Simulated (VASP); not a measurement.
A convergence study with VASP on MgH2 (rutile): a few settings are varied, all else stays as given below, so the limit is that of these other settings.

```
CELL_PARAMETERS angstrom
      4.52000     0.00000     0.00000
      0.00000     4.52000     0.00000
      0.00000     0.00000     3.02000
ATOMIC_POSITIONS crystal
  Mg 0.00000 0.00000 0.00000
  Mg 0.50000 0.50000 0.50000
  H  0.30400 0.30400 0.00000
  H  0.80400 0.19600 0.50000
  H  0.19600 0.80400 0.50000
  H  0.69600 0.69600 0.00000
```

Computed with PBE GGA, VASP's PBE PAW potentials (set 64) (plane waves; VASP 6.6.1). The last row used: 550 eV cut-off, 10×10×14 Γ-centred mesh, second-order Methfessel-Paxton smearing of 0.40 eV, potentials Mg H.

Gaps are read on the run's mesh, which can miss a band edge. MgH2 is an insulator, where Methfessel-Paxton smearing (ISMEAR = 1 or 2) with a large SIGMA can give unphysical partial occupations; shifts in energy, pressure and force in those rows are artefacts of the smearing.

```csv
setting,E (eV/atom),pressure (GPa),largest force (eV/Å),gap on the mesh (eV),irreducible k-points
"ISMEAR = -1, SIGMA = 0.01, 3×3×4 mesh",-2.9410,-0.41,0.023,3.868,9
"ISMEAR = -1, SIGMA = 0.2, 3×3×4 mesh",-2.9410,-0.41,0.023,3.868,9
"ISMEAR = 0, SIGMA = 0.01, 3×3×4 mesh",-2.9410,-0.41,0.023,3.868,9
"ISMEAR = 0, SIGMA = 0.2, 3×3×4 mesh",-2.9410,-0.41,0.023,3.868,9
"ISMEAR = 1, SIGMA = 0.01, 3×3×4 mesh",-2.9410,-0.41,0.023,3.868,9
"ISMEAR = 1, SIGMA = 0.2, 3×3×4 mesh",-2.9407,-0.42,0.025,3.868,9
"ISMEAR = 2, SIGMA = 0.01, 3×3×4 mesh",-2.9410,-0.41,0.023,3.868,9
"ISMEAR = 2, SIGMA = 0.2, 3×3×4 mesh",-2.9407,-0.42,0.026,3.868,9
"ISMEAR = -1, SIGMA = 0.05, 6×6×8 mesh",-2.9422,-0.46,0.018,3.782,50
"ISMEAR = -1, SIGMA = 0.2, 6×6×8 mesh",-2.9422,-0.46,0.018,3.782,50
"ISMEAR = 0, SIGMA = 0.05, 6×6×8 mesh",-2.9422,-0.46,0.018,3.782,50
"ISMEAR = 0, SIGMA = 0.2, 6×6×8 mesh",-2.9422,-0.46,0.018,3.782,50
"ISMEAR = 1, SIGMA = 0.05, 6×6×8 mesh",-2.9422,-0.46,0.018,3.782,50
"ISMEAR = 1, SIGMA = 0.2, 6×6×8 mesh",-2.9422,-0.46,0.015,3.782,50
"ISMEAR = 2, SIGMA = 0.05, 6×6×8 mesh",-2.9422,-0.46,0.018,3.782,50
"ISMEAR = 2, SIGMA = 0.2, 6×6×8 mesh",-2.9422,-0.46,0.019,3.782,50
"ISMEAR = -1, SIGMA = 0.05, 10×10×14 mesh",-2.9422,-0.46,0.018,3.696,168
"ISMEAR = -1, SIGMA = 0.4, 10×10×14 mesh",-2.9409,-0.43,0.018,3.697,168
"ISMEAR = 0, SIGMA = 0.05, 10×10×14 mesh",-2.9422,-0.46,0.018,3.696,168
"ISMEAR = 0, SIGMA = 0.4, 10×10×14 mesh",-2.9422,-0.46,0.018,3.696,168
"ISMEAR = 1, SIGMA = 0.05, 10×10×14 mesh",-2.9422,-0.46,0.018,3.696,168
"ISMEAR = 1, SIGMA = 0.4, 10×10×14 mesh",-2.9419,-0.49,0.002,3.697,168
"ISMEAR = 2, SIGMA = 0.05, 10×10×14 mesh",-2.9422,-0.46,0.018,3.696,168
"ISMEAR = 2, SIGMA = 0.4, 10×10×14 mesh",[?],[?],0.007,3.696,168
```

What belongs in the gaps?

- ISMEAR = 2, SIGMA = 0.4, 10×10×14 mesh, E (eV/atom): -2.9420
- ISMEAR = 2, SIGMA = 0.4, 10×10×14 mesh, pressure (GPa): -0.47

Left out are rungs that failed or repeat a setting and relaxations that didn't move; long series are thinned to 24 rows.

The compound is MgH2 in the rutile structure. The cell was not relaxed at this level.
